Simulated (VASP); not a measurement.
VASP runs on AlN (wurtzite) share one base input (PBE GGA, plane waves, VASP's PBE PAW potentials (set 64)) and change the settings named in each case.

### INCAR
```
ALGO=Normal
EDIFF=1E-6
ENCUT=520
GGA=PE
ISIF=2
ISMEAR=0
LASPH=.TRUE.
LCHARG=.FALSE.
LREAL=.FALSE.
LWAVE=.FALSE.
NELM=100
PREC=Accurate
SIGMA=0.05
SYSTEM=AlN
```

**POSCAR**
```
AlN
1
    1.5861000000    -2.7472060000     0.0000000000
    1.5861000000     2.7472060000     0.0000000000
    0.0000000000     0.0000000000     5.0796000000
Al N
2 2
Direct
  0.6666670000   0.3333330000   0.5000000000
  0.3333330000   0.6666670000   0.0000000000
  0.6666670000   0.3333330000   0.8820000000
  0.3333330000   0.6666670000   0.3820000000
```

File KPOINTS:
```
K-points
0
Gamma
  7 7 4
```

POTCAR, in this order: Al N (PBE.64 set). Program: vasp_std.

```json
[
 {"change": "base run", "E(σ→0) (eV/atom)": "-7.4350", "irreducible k-points": "24"},
 {"change": "KGAMMA = .FALSE., KSPACING = 0.35, KPOINTS file removed", "E(σ→0) (eV/atom)": "-7.4350", "irreducible k-points": "16"},
 {"change": "KGAMMA = .TRUE., KSPACING = 0.8, KPOINTS file removed", "E(σ→0) (eV/atom)": "-7.3891", "irreducible k-points": "6"},
 {"change": "KGAMMA = .FALSE., KSPACING = 0.25, KPOINTS file removed", "E(σ→0) (eV/atom)": "…", "irreducible k-points": "90"},
 {"change": "KGAMMA = .TRUE., KSPACING = 0.6, KPOINTS file removed", "E(σ→0) (eV/atom)": "-7.4268", "irreducible k-points": "8"},
 {"change": "KGAMMA = .TRUE., KSPACING = 0.4, KPOINTS file removed", "E(σ→0) (eV/atom)": "-7.4348", "irreducible k-points": "21"}
]
```

Some entries are withheld; supply them.

- KGAMMA = .FALSE., KSPACING = 0.25, KPOINTS file removed, E(σ→0) (eV/atom): -7.4351

Left out are runs that ran out of time, are held back, or changed the cell or the kind of run, fixed moments of cells without a moment, rows past the twelfth, gaps on odd meshes, pressures of charged cells and columns that move by less than the noise.

The compound is AlN in the wurtzite structure. The cell was not relaxed at this level.
